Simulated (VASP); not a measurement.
A convergence study with VASP on SnSe2 (atoms displaced from the space group 164 structure): a few settings are varied, all else stays as given below, so the limit is that of these other settings. The cell's lengths are 1 % over those of the tabulated start and one atom is moved, so it is off equilibrium.

```
CELL_PARAMETERS angstrom
      1.92405    -3.33255     0.00000
      1.92405     3.33255     0.00000
      0.00000     0.00000     6.20140
ATOMIC_POSITIONS crystal
  Sn 0.00000 0.00000 0.00000
  Se 0.33333 0.66667 0.25000
  Se 0.68241 0.34908 0.75000
```

Computed with PBE GGA, VASP's PBE PAW potentials (set 64) (plane waves; VASP). The last row used: 900 eV cut-off, 6×6×3 Γ-centred mesh, Gaussian smearing of 0.050 eV, potentials Sn_d Se_GW.

Unless said otherwise, spin-orbit coupling is left out, though it shifts the bands of the heavy elements here. Gaps are read on the run's mesh, which can miss a band edge. Energies of different potentials or hybrids have different zeros.

```
setting                         E (eV/atom)  pressure (GPa)  largest force (eV/Å)  gap on the mesh (eV)  plane waves
------------------------------  -----------  --------------  --------------------  --------------------  -----------
ENCUT = 300, POTCAR Sn_d Se         -3.9314            3.02                 0.490                 0.695          948
ENCUT = 400, POTCAR Sn_d Se         -3.9321            3.13                 0.489                 0.694         1454
ENCUT = 520, POTCAR Sn_d Se         -3.9321            3.17                 0.488                 0.695         2163
ENCUT = 700, POTCAR Sn_d Se         -3.9322            3.19                 0.488                 0.695         3381
ENCUT = 900, POTCAR Sn_d Se         -3.9322            3.19                 0.488                 0.695         4914
ENCUT = 300, POTCAR Sn Se           -3.9418            3.04                 0.474                 0.696          948
ENCUT = 400, POTCAR Sn Se           -3.9419            3.02                 0.475                 0.696         1454
ENCUT = 520, POTCAR Sn Se           -3.9420            3.04                 0.474                 0.696         2163
ENCUT = 700, POTCAR Sn Se           -3.9421            3.04                 0.474                 0.696         3381
ENCUT = 900, POTCAR Sn Se           -3.9421            3.04                 0.474                 0.696         4914
ENCUT = 300, POTCAR Sn_d Se_GW      -3.9335            2.99                 0.486                 0.694          948
ENCUT = 400, POTCAR Sn_d Se_GW      -3.9342            3.11                 0.486                 0.694         1454
ENCUT = 520, POTCAR Sn_d Se_GW      -3.9341            3.14                 0.486                 0.694         2163
ENCUT = 700, POTCAR Sn_d Se_GW      -3.9342            3.16                 0.485                 0.694         3381
ENCUT = 900, POTCAR Sn_d Se_GW      -3.9342            3.16                 0.486                 0.694         4914
```

Left out are rungs that failed or repeat a setting and relaxations that didn't move; long series are thinned to 24 rows.

The compound is SnSe2 in the 1T layered structure. The cell was not relaxed at this level, it is distorted from the ideal structure.
